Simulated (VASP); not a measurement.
# B16CN16O in VASP: notebook, part 2 of 2

VASP 6.6.1. Earlier steps stand in the parts before.

### Step 3. Single point, PBE+D3(BJ)

INCAR

```
SYSTEM = B16CN16O
PREC = Accurate ; ENCUT = 520
EDIFF = 1E-6 ; ISMEAR = -1
SIGMA = 0.05 ; LREAL = Auto
LASPH = .True. ; NELM = 100
ALGO = Fast ; ISIF = 2
LWAVE = .False. ; LCHARG = .False.
GGA = PE ; IVDW = 12
NBANDS = 92
```

KPOINTS

```
Automatic mesh
0
Gamma
  1 1 1
  0 0 0
```

POSCAR

```
B16CN16O
1.0
   10.0400000000      0.0000000000      0.0000000000
   -5.0200000000      8.6948950000      0.0000000000
    0.0000000000      0.0000000000     13.0000000000
B N C O
16 16 1 1
Direct
    0.0000000000      0.0000000000      0.0769231000
    0.0000000000      0.2500000000      0.0769231000
    0.0000000000      0.5000000000      0.0769231000
    0.0000000000      0.7500000000      0.0769231000
    0.2500000000      0.0000000000      0.0769231000
    0.2500000000      0.2500000000      0.0769231000
    0.2500000000      0.5000000000      0.0769231000
    0.2500000000      0.7500000000      0.0769231000
    0.5000000000      0.0000000000      0.0769231000
    0.5000000000      0.2500000000      0.0769231000
    0.5000000000      0.5000000000      0.0769231000
    0.5000000000      0.7500000000      0.0769231000
    0.7500000000      0.0000000000      0.0769231000
    0.7500000000      0.2500000000      0.0769231000
    0.7500000000      0.5000000000      0.0769231000
    0.7500000000      0.7500000000      0.0769231000
    0.1666667000      0.0833333000      0.0769231000
    0.1666667000      0.3333333000      0.0769231000
    0.1666667000      0.5833333000      0.0769231000
    0.1666667000      0.8333333000      0.0769231000
    0.4166667000      0.0833333000      0.0769231000
    0.4166667000      0.3333333000      0.0769231000
    0.4166667000      0.5833333000      0.0769231000
    0.4166667000      0.8333333000      0.0769231000
    0.6666667000      0.0833333000      0.0769231000
    0.6666667000      0.3333333000      0.0769231000
    0.6666667000      0.5833333000      0.0769231000
    0.6666667000      0.8333333000      0.0769231000
    0.9166667000      0.0833333000      0.0769231000
    0.9166667000      0.3333333000      0.0769231000
    0.9166667000      0.5833333000      0.0769231000
    0.9166667000      0.8333333000      0.0769231000
    0.1932890000      0.7282511000      0.1961538000
    0.1932890000      0.7282511000      0.2853846000
```

Potentials or basis: VASP PAW PBE potentials, release 64 (B, N, C, O).

Started as:

```
> cat potpaw_PBE.64/B/POTCAR potpaw_PBE.64/N/POTCAR potpaw_PBE.64/C/POTCAR potpaw_PBE.64/O/POTCAR > POTCAR
> mpirun -np 1 vasp_gam > vasp.out
```

OUTCAR:

```text
SYSTEM = B16CN16O
   PREC = Accurate
   ENCUT = 520
   EDIFF = 1E-6
   ISMEAR = -1
   LREAL = Auto
   LASPH = .True.
   NELM = 100
   ISIF = 2
   GGA = PE
   IVDW = 12
 IVDW          = 12

 ion  position               nearest neighbor table
   1  0.000  0.000  0.077-  29 1.45  32 1.45  17 1.45
   2  0.000  0.250  0.077-  30 1.45  29 1.45  18 1.45
   3  0.000  0.500  0.077-  31 1.45  30 1.45  19 1.45
   4  0.000  0.750  0.077-  32 1.45  31 1.45  20 1.45
   5  0.250  0.000  0.077-  17 1.45  20 1.45  21 1.45
   6  0.250  0.250  0.077-  18 1.45  17 1.45  22 1.45
   7  0.250  0.500  0.077-  19 1.45  18 1.45  23 1.45
   8  0.250  0.750  0.077-  20 1.45  19 1.45  24 1.45  33 1.63
   9  0.500  0.000  0.077-  21 1.45  24 1.45  25 1.45
  10  0.500  0.250  0.077-  22 1.45  21 1.45  26 1.45
  11  0.500  0.500  0.077-  23 1.45  22 1.45  27 1.45
  12  0.500  0.750  0.077-  24 1.45  23 1.45  28 1.45
  13  0.750  0.000  0.077-  25 1.45  28 1.45  29 1.45
  14  0.750  0.250  0.077-  26 1.45  25 1.45  30 1.45
[... 16 lines left out ...]
  31  0.917  0.583  0.077-   3 1.45   4 1.45  15 1.45
  32  0.917  0.833  0.077-   4 1.45   1 1.45  16 1.45
  33  0.193  0.728  0.196-  34 1.16   8 1.63
  34  0.193  0.728  0.285-  33 1.16

  LATTYP: Found a hexagonal cell.
 ALAT       =    10.0400000000
 C/A-ratio  =     1.2948207171

  Lattice vectors:

 A1 = (  10.0400000000,   0.0000000000,   0.0000000000)
 A2 = (  -5.0200000000,   8.6948950000,   0.0000000000)
 A3 = (   0.0000000000,   0.0000000000,  13.0000000000)

Analysis of symmetry for initial positions (statically):
=====================================================================
 Subroutine PRICEL returns:
 Original cell was already a primitive cell.

 Routine SETGRP: Setting up the symmetry group for a
 hexagonal supercell.

 Subroutine GETGRP returns: Found  1 space group operations
 (whereof  1 operations were pure point group operations)
 out of a pool of 24 trial point group operations.

The static configuration has the point symmetry C_1 .

Analysis of symmetry for dynamics (positions and initial velocities):
=====================================================================
 Subroutine PRICEL returns:
 Original cell was already a primitive cell.

 Routine SETGRP: Setting up the symmetry group for a
 hexagonal supercell.

 Subroutine GETGRP returns: Found  1 space group operations
 (whereof  1 operations were pure point group operations)
 out of a pool of 24 trial point group operations.

The dynamic configuration has the point symmetry C_1 .

 Subroutine INISYM returns: Found  1 space group operations
 (whereof  1 operations are pure point group operations),
 and found     1 'primitive' translations

----------------------------------------------------------------------------------------

                                     Primitive cell

  volume of cell :    1134.8577

  direct lattice vectors                    reciprocal lattice vectors
    10.040000000  0.000000000  0.000000000     0.099601594  0.057505007  0.000000000
    -5.020000000  8.694895000  0.000000000     0.000000000  0.115010014  0.000000000
     0.000000000  0.000000000 13.000000000     0.000000000  0.000000000  0.076923077

  length of vectors
    10.040000000 10.039999953 13.000000000     0.115010014  0.115010014  0.076923077

  position of ions in fractional coordinates (direct lattice)
[... 101 lines left out ...]
   k-points           NKPTS =      1   k-points in BZ     NKDIM =      1   number of bands    NBANDS=     92
   number of dos      NEDOS =    301   number of ions     NIONS =     34
   total plane-waves  NPLWV = 627200
   dimension x,y,z NGX =    80 NGY =   80 NGZ =   98
   dimension x,y,z NGXF=   160 NGYF=  160 NGZF=  196
   ions per type =              16  16   1   1
   NGX,Y,Z   is equivalent  to a cutoff of  13.25, 13.25, 12.53 a.u.
   NGXF,Y,Z  is equivalent  to a cutoff of  26.49, 26.49, 25.06 a.u.
 SYSTEM =  B16CN16O
   PREC   = accura    normal or accurate (medium, high low for compatibility)
   ISTART =      0    job   : 0-new  1-cont  2-samecut
   ICHARG =      2    charge: 1-file 2-atom 10-const
   ISPIN  =      1    spin polarized calculation?
   LNONCOLLINEAR =      F non collinear calculations
   LSORBIT =      F    spin-orbit coupling
   LASPH  =      T    aspherical Exc in radial PAW
   ENCUT  =  520.0 eV  38.22 Ry    6.18 a.u.  18.67 18.67 24.17*2*pi/ulx,y,z
   NELM   =    100;   NELMIN=  2; NELMDL= -5     # of ELM steps
   EDIFF  = 0.1E-05   stopping-criterion for ELM
   LREAL  =      T    real-space projection
   EDIFFG = 0.1E-04   stopping-criterion for IOM
   NSW    =      0    number of steps for IOM
   IBRION =     -1    ionic relax: 0-MD 1-quasi-New 2-CG
   NFREE  =      0    steps in history (QN), initial steepest desc. (CG)
   ISIF   =      2    stress and relaxation
   ISYM   =      2    0-nonsym 1-usesym 2-fastsym
   POTIM  = 0.5000    time-step for ionic-motion
   TEBEG  =    0.0;   TEEND  =   0.0 temperature during run
   PSTRESS=    0.0 pullay stress
   NELECT =     138.0000    total number of electrons
   NUPDOWN=      -1.0000    fix difference up-down
   EMIN   =  10.00;   EMAX   =-10.00  energy-range for DOS
   EFERMI =   0.00;   METHOD = LEGACY
   ISMEAR =    -1;   SIGMA  =   0.05  broadening in eV -4-tet -1-fermi 0-gaus
   EFERMI_NEDOS =   21; number of points for ismear=-14 and -15
   IALGO  =     68    algorithm
   IMIX   =      4    mixing-type and parameters
     AMIX     =   0.40;   BMIX     =  1.00
     AMIX_MAG =   1.60;   BMIX_MAG =  1.00
  volume/ion in A,a.u.               =      33.38       225.25
  Fermi-wavevector in a.u.,A,eV,Ry     =   0.811062  1.532685  8.950206  0.657822
  Thomas-Fermi vector in A             =   1.920352
   LORBIT       =      0    0 simple, 1 ext, 2 COOP (PROOUT), +10 PAW based schemes
   GGA     = PE    functional components
   LHFCALC =     F    Hartree Fock is set to
   AEXX    =    0.0000 exact exchange contribution
   IVDW    =    12    specifies the selected vdW correction
   LEPSILON=     F    determine dielectric tensor
   LRPA    =     F    only Hartree local field effects (RPA)
 non-spin polarized calculation
 RMM-DIIS sequential band-by-band and
  energy-cutoff  :      520.00
  volume of cell :     1134.86
 maximum number of plane-waves:     15280
 NGX is ok and might be reduce to    80
   NGX = 37   NGY = 37   NGZ = 49

 number of electron     137.9999978 magnetization

 Free energy of the ion-electron system (eV)
  ---------------------------------------------------
  ext. energy  EPLUGINS =         0.00000000
  ---------------------------------------------------
  free energy    TOTEN  =      -292.96694618 eV

  energy without entropy =     -292.96694618  energy(sigma->0) =     -292.96694618

 E-fermi :  -1.5734     XC(G=0):  -3.4340

 val. band max:       -2.5913323050   @ k =   0.0000   0.0000   0.0000
 cond. band min:      -0.5562635544   @ k =   0.0000   0.0000   0.0000
 fundamental gap:      2.0350687506
 Fermi energy:        -1.5733623710

 k-point     1 :       0.0000    0.0000    0.0000
  band No.  band energies     occupation
      1     -26.4344      2.00000
      2     -21.4689      2.00000
      3     -20.5880      2.00000
      4     -20.2293      2.00000
      5     -20.2242      2.00000
      6     -20.1548      2.00000
[... 73 lines left out ...]
     80       2.1325      0.00000
     81       2.2535      0.00000
 [bands above 81 left out]

------------------------ aborting loop because EDIFF is reached ----------------------------------------

 Edisp (eV)   -2.69024

 E8    (eV) :    -0.8558

  FORCE on cell =-STRESS in cart. coord.  units (eV):
  Direction    XX          YY          ZZ          XY          YZ          ZX
  --------------------------------------------------------------------------------------
  -------------------------------------------------------------------------------------
  Total       3.49064     6.55931     8.12907    -2.99756     0.65235     1.45262
  in kB       4.92804     9.26035    11.47652    -4.23192     0.92098     2.05078
  external pressure =        8.55 kB  Pullay stress =        0.00 kB

 VOLUME and BASIS-vectors are now :
 -----------------------------------------------------------------------------
  energy-cutoff  :      520.00
  volume of cell :     1134.86
      direct lattice vectors                 reciprocal lattice vectors
    10.040000000  0.000000000  0.000000000     0.099601594  0.057505007  0.000000000
    -5.020000000  8.694895000  0.000000000     0.000000000  0.115010014  0.000000000
     0.000000000  0.000000000 13.000000000     0.000000000  0.000000000  0.076923077

 POSITION                                       TOTAL-FORCE (eV/Angst)
 -----------------------------------------------------------------------------------
      0.00000      0.00000      1.00000         0.021087      0.063631     -0.009677
     -1.25500      2.17372      1.00000         0.067443      0.022502     -0.008818
     -2.51000      4.34745      1.00000         0.325101     -0.350179     -0.459285
     -3.76500      6.52117      1.00000        -0.334183      0.335838     -0.539439
      2.51000      0.00000      1.00000        -0.254422     -0.076532     -0.330898
      1.25500      2.17372      1.00000        -0.074725     -0.012189      0.029671
[... 26 lines left out ...]
     -1.71520      6.33207      2.55000         2.643913      0.792479      5.009327
     -1.71520      6.33207      3.71000        -0.971789     -0.211469      0.290576
 -----------------------------------------------------------------------------------
    total drift:                                0.005906      0.001372     -0.002562

  FREE ENERGIE OF THE ION-ELECTRON SYSTEM (eV)
  ---------------------------------------------------
  free  energy   TOTEN  =      -295.6571820772 eV

  energy  without entropy=     -295.6571820710  energy(sigma->0) =     -295.65718207
```

Wall time 6.4 min (1 thread of AMD EPYC 7R13 (Zen 3), shared host); peak memory 1.1 GiB.

Results:

```yaml
Free_energy: -295.6572 eV
Largest_force: 5.719 eV/Å
Band_gap_on_the_k_mesh: 2.04 eV, direct
Dispersion_energy_per_atom: -0.079 eV
```

Forces on the atoms (eV/Å):
```
B    0.021  0.064 -0.010
B    0.067  0.023 -0.009
B    0.325 -0.350 -0.459
B   -0.334  0.336 -0.539
B   -0.254 -0.077 -0.331
B   -0.075 -0.012  0.030
B   -0.332 -0.052 -0.272
B    0.426 -0.069  2.815
B    0.054 -0.084 -0.073
B   -0.059 -0.028  0.005
B   -0.086 -0.012  0.004
B   -0.062  0.042 -0.060
B    0.017  0.005 -0.007
B    0.019 -0.035  0.014
B   -0.200 -0.109  0.041
B   -0.050  0.018  0.015
N   -0.003  0.022  0.088
N    0.040 -0.072  0.077
N    0.523 -3.512 -3.028
N   -3.133  2.507 -3.311
N    0.080  0.099  0.111
N    0.099  0.039 -0.011
N    0.185  0.028  0.099
N    0.929  0.569 -0.869
N   -0.038  0.037  0.007
N    0.006  0.106 -0.009
N    0.110 -0.042 -0.009
N    0.029 -0.041  0.007
N   -0.043 -0.038  0.004
N   -0.080  0.047  0.062
N    0.091  0.099  0.245
N    0.057 -0.090  0.073
C    2.644  0.792  5.009
O   -0.972 -0.211  0.291
```

Levels at points of the mesh, in eV from the valence-band top:
```tsv
k point	band 65	band 66	band 67	band 68	band 69	band 70	band 71	band 72	band 73	band 74
(0.00, 0.00, 0.00)	-2.18	-2.04	-2.03	-2.01	0.00	2.04	3.30	3.53	3.95	3.98
```

Caveat: the standard files for N, O and F lose accuracy on very short bonds. PBE gaps usually lie below the measured ones, often by a third to a half.
